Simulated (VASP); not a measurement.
Level of theory: vdW-DF2, VASP's PBE PAW potentials (set 64) (plane waves; VASP 6.6.1).

The input files of a VASP run:

KPOINTS:
```
Regular mesh
0
Gamma
 7 7 4
0 0 0
```

INCAR:
```
# general
SYSTEM    =  HfS2
PREC      =  Accurate
ENCUT     =  520
LREAL     =  .FALSE.
LASPH     =  .TRUE.

# electronic loop
EDIFF     =  1E-7
NELM      =  100
ALGO      =  Normal
LMAXMIX   =  6

# smearing
ISMEAR    =  0
SIGMA     =  0.05

# functional
GGA       =  ML
LUSE_VDW  =  .TRUE.
AGGAC     =  0.0
ZAB_VDW   =  -1.8867

# ions
IBRION    =  2
NSW       =  30
ISIF      =  4
EDIFFG    =  -0.01

# output
LWAVE     =  .FALSE.
LCHARG    =  .FALSE.
```

File POSCAR:
```
HfS2
1.0
  1.9052063318  -3.2999139265   0.0000000000
  1.9052063318   3.2999139265   0.0000000000
  0.0000000000   0.0000000000   6.1633239190
Hf S
1 2
Cartesian
  0.0000000000   0.0000000000   0.0000000000
  1.9052063318   1.0999735088   1.4739262860
  1.9052063318  -1.0999735088   4.6893976330
```

POTCAR, in this order: Hf_pv S (PBE.64 set). Program: vasp_std.

What VASP printed:

File OSZICAR:
```
       N       E                     dE             d eps       ncg     rms          rms(c)
DAV:   1     0.105190215682E+03    0.10519E+03   -0.10997E+04   848   0.128E+03
DAV:   2    -0.125950751459E+02   -0.11779E+03   -0.11518E+03  1099   0.256E+02
DAV:   3    -0.191338083565E+02   -0.65387E+01   -0.65269E+01  1155   0.553E+01
DAV:   4    -0.192216982810E+02   -0.87890E-01   -0.87838E-01  1152   0.742E+00
DAV:   5    -0.192237577797E+02   -0.20595E-02   -0.20590E-02  1176   0.103E+00    0.357E+01
DAV:   6    -0.163306513839E+02    0.28931E+01   -0.11503E+01  1029   0.153E+01    0.314E+01
DAV:   7    -0.162839530569E+02    0.46698E-01   -0.80317E-01  1222   0.603E+00    0.159E+01
DAV:   8    -0.162994752821E+02   -0.15522E-01   -0.13224E-01  1120   0.235E+00    0.131E+00
DAV:   9    -0.162937501883E+02    0.57251E-02   -0.36674E-02  1008   0.108E+00    0.608E-01
DAV:  10    -0.162938271806E+02   -0.76992E-04   -0.35532E-03  1169   0.353E-01    0.157E-01
DAV:  11    -0.162939003658E+02   -0.73185E-04   -0.16555E-04  1148   0.104E-01    0.733E-02
DAV:  12    -0.162939378104E+02   -0.37445E-04   -0.44001E-05  1099   0.644E-02    0.119E-02
DAV:  13    -0.162939408195E+02   -0.30091E-05   -0.65044E-06  1192   0.242E-02    0.873E-03
DAV:  14    -0.162939404879E+02    0.33158E-06   -0.10913E-06  1274   0.733E-03    0.434E-03
DAV:  15    -0.162939405147E+02   -0.26839E-07   -0.70461E-08   854   0.208E-03
   1 F= -.16293941E+02 E0= -.16293941E+02  d E =-.162939E+02
       N       E                     dE             d eps       ncg     rms          rms(c)
DAV:   1    -0.163172748951E+02   -0.23334E-01   -0.22686E+00   847   0.819E+00    0.158E+00
DAV:   2    -0.163234469953E+02   -0.61721E-02   -0.11259E-01   889   0.209E+00    0.928E-01
DAV:   3    -0.163227601405E+02    0.68685E-03   -0.30598E-03  1265   0.374E-01    0.463E-01
DAV:   4    -0.163224514566E+02    0.30868E-03   -0.17594E-03   987   0.230E-01    0.182E-01
DAV:   5    -0.163224729559E+02   -0.21499E-04   -0.20627E-04  1169   0.887E-02    0.800E-02
DAV:   6    -0.163224601299E+02    0.12826E-04   -0.27758E-05  1015   0.306E-02    0.347E-02
DAV:   7    -0.163224583410E+02    0.17889E-05   -0.24517E-05  1036   0.278E-02    0.888E-03
DAV:   8    -0.163224582993E+02    0.41696E-07   -0.29479E-06  1050   0.109E-02    0.452E-03
DAV:   9    -0.163224582726E+02    0.26664E-07   -0.98662E-08   798   0.254E-03
   2 F= -.16322458E+02 E0= -.16322458E+02  d E =-.285178E-01
       N       E                     dE             d eps       ncg     rms          rms(c)
DAV:   1    -0.163282097374E+02   -0.57514E-02   -0.38229E+00   840   0.106E+01    0.214E+00
DAV:   2    -0.163386616595E+02   -0.10452E-01   -0.19071E-01   882   0.273E+00    0.125E+00
DAV:   3    -0.163374087509E+02    0.12529E-02   -0.52737E-03  1258   0.490E-01    0.624E-01
DAV:   4    -0.163368515876E+02    0.55716E-03   -0.30442E-03   987   0.301E-01    0.244E-01
DAV:   5    -0.163368849942E+02   -0.33407E-04   -0.35734E-04  1141   0.117E-01    0.104E-01
DAV:   6    -0.163368627096E+02    0.22285E-04   -0.46188E-05  1008   0.396E-02    0.454E-02
DAV:   7    -0.163368591725E+02    0.35371E-05   -0.40830E-05  1029   0.361E-02    0.115E-02
DAV:   8    -0.163368591561E+02    0.16347E-07   -0.47527E-06   987   0.139E-02    0.589E-03
DAV:   9    -0.163368591221E+02    0.34010E-07   -0.17601E-07   890   0.338E-03
   3 F= -.16336859E+02 E0= -.16336859E+02  d E =-.429186E-01
       N       E                     dE             d eps       ncg     rms          rms(c)
DAV:   1    -0.163595225538E+02   -0.22663E-01   -0.10564E+00   840   0.701E+00    0.114E+00
DAV:   2    -0.163459544760E+02    0.13568E-01   -0.54377E-02  1092   0.153E+00    0.492E-01
DAV:   3    -0.163434543299E+02    0.25001E-02   -0.67082E-03  1064   0.437E-01    0.243E-01
DAV:   4    -0.163427872926E+02    0.66704E-03   -0.12681E-03  1142   0.207E-01    0.134E-01
DAV:   5    -0.163426245792E+02    0.16271E-03   -0.41102E-04  1043   0.119E-01    0.540E-02
DAV:   6    -0.163426144851E+02    0.10094E-04   -0.48717E-05  1148   0.510E-02    0.233E-02
DAV:   7    -0.163426145503E+02   -0.65217E-07   -0.83702E-06  1142   0.183E-02    0.107E-02
DAV:   8    -0.163426144725E+02    0.77769E-07   -0.74970E-07  1113   0.625E-03
   4 F= -.16342614E+02 E0= -.16342614E+02  d E =-.575535E-02
       N       E                     dE             d eps       ncg     rms          rms(c)
DAV:   1    -0.163519974883E+02   -0.93829E-02   -0.50693E-01   840   0.486E+00    0.784E-01
DAV:   2    -0.163454146107E+02    0.65829E-02   -0.26241E-02  1092   0.106E+00    0.338E-01
DAV:   3    -0.163442152511E+02    0.11994E-02   -0.32305E-03  1080   0.304E-01    0.168E-01
DAV:   4    -0.163438889205E+02    0.32633E-03   -0.61288E-04  1143   0.145E-01    0.923E-02
DAV:   5    -0.163438070285E+02    0.81892E-04   -0.20425E-04  1043   0.835E-02    0.376E-02
DAV:   6    -0.163438015199E+02    0.55087E-05   -0.24272E-05  1148   0.359E-02    0.162E-02
DAV:   7    -0.163438014463E+02    0.73512E-07   -0.42106E-06  1135   0.129E-02    0.745E-03
DAV:   8    -0.163438013822E+02    0.64101E-07   -0.34826E-07  1083   0.436E-03
   5 F= -.16343801E+02 E0= -.16343801E+02  d E =-.694226E-02
       N       E                     dE             d eps       ncg     rms          rms(c)
DAV:   1    -0.163438200186E+02   -0.18572E-04   -0.11940E-03   840   0.236E-01    0.383E-02
DAV:   2    -0.163438044561E+02    0.15563E-04   -0.60767E-05  1092   0.514E-02    0.163E-02
DAV:   3    -0.163438016321E+02    0.28240E-05   -0.78926E-06  1080   0.149E-02    0.786E-03
DAV:   4    -0.163438008980E+02    0.73410E-06   -0.13976E-06  1143   0.689E-03    0.453E-03
DAV:   5    -0.163438006747E+02    0.22326E-06   -0.47902E-07  1036   0.403E-03    0.181E-03
DAV:   6    -0.163438006384E+02    0.36309E-07   -0.49617E-08   476   0.176E-03
   6 F= -.16343801E+02 E0= -.16343801E+02  d E =-.694152E-02
       N       E                     dE             d eps       ncg     rms          rms(c)
DAV:   1    -0.163438119768E+02   -0.11302E-04   -0.36289E-03   840   0.327E-01    0.638E-02
DAV:   2    -0.163438206003E+02   -0.86234E-05   -0.17539E-04   882   0.835E-02    0.382E-02
DAV:   3    -0.163438192814E+02    0.13188E-05   -0.56997E-06  1210   0.159E-02    0.168E-02
DAV:   4    -0.163438190045E+02    0.27692E-06   -0.21880E-06  1001   0.822E-03    0.641E-03
DAV:   5    -0.163438190401E+02   -0.35553E-07   -0.17019E-07   638   0.284E-03
   7 F= -.16343819E+02 E0= -.16343819E+02  d E =-.184017E-04
```

### OUTCAR
```
------------------------ aborting loop because EDIFF is reached ----------------------------------------
  FORCE on cell =-STRESS in cart. coord.  units (eV):
  Direction    XX          YY          ZZ          XY          YZ          ZX
  --------------------------------------------------------------------------------------
  Total       -0.5103790     -0.5103790     -0.5220240      0.0000000      0.0000000      0.0000000
  in kB      -10.5514903    -10.5514892    -10.7922353      0.0000000      0.0000000      0.0000000
  external PRESSURE =     -10.6317383 kB  Pullay stress =       0.0000000 kB
  volume of cell :       77.50
      direct lattice vectors                 reciprocal lattice vectors
     1.878567098 -3.253773489 -0.000000000     0.266160309 -0.153667734 -0.000000000
     1.878567098  3.253773489  0.000000000     0.266160309  0.153667734 -0.000000000
     0.000000000  0.000000000  6.339362603     0.000000000 -0.000000000  0.157744566
  FREE ENERGIE OF THE ION-ELECTRON SYSTEM (eV)
  ---------------------------------------------------
  free  energy   TOTEN  =       -16.3438190401 eV

  energy  without entropy=      -16.3438190401  energy(sigma->0) =      -16.34381904

 reached required accuracy - stopping structural energy minimisation
```
(Selected blocks of OUTCAR.)

**CONTCAR**
```
HfS2
   1.00000000000000
     1.8785670976485600   -3.2537734885309160   -0.0000000000000000
     1.8785670976485600    3.2537734885309160    0.0000000000000000
     0.0000000000000000    0.0000000000000000    6.3393626026513550
  Hf              S
     1     2
Direct
     0.0000000000000000    1.0000000000000000    1.0000000000000000
     0.3333330000000032    0.6666669999999968    0.2273858254527847
     0.6666669999999968    0.3333330000000032    0.7726141745472153
```

The compound is HfS2 in the 1T layered structure. This cell is one point of a volume scan, at 1.06 of the reference volume. Symmetry was kept, so distortions that lower it aren't found.
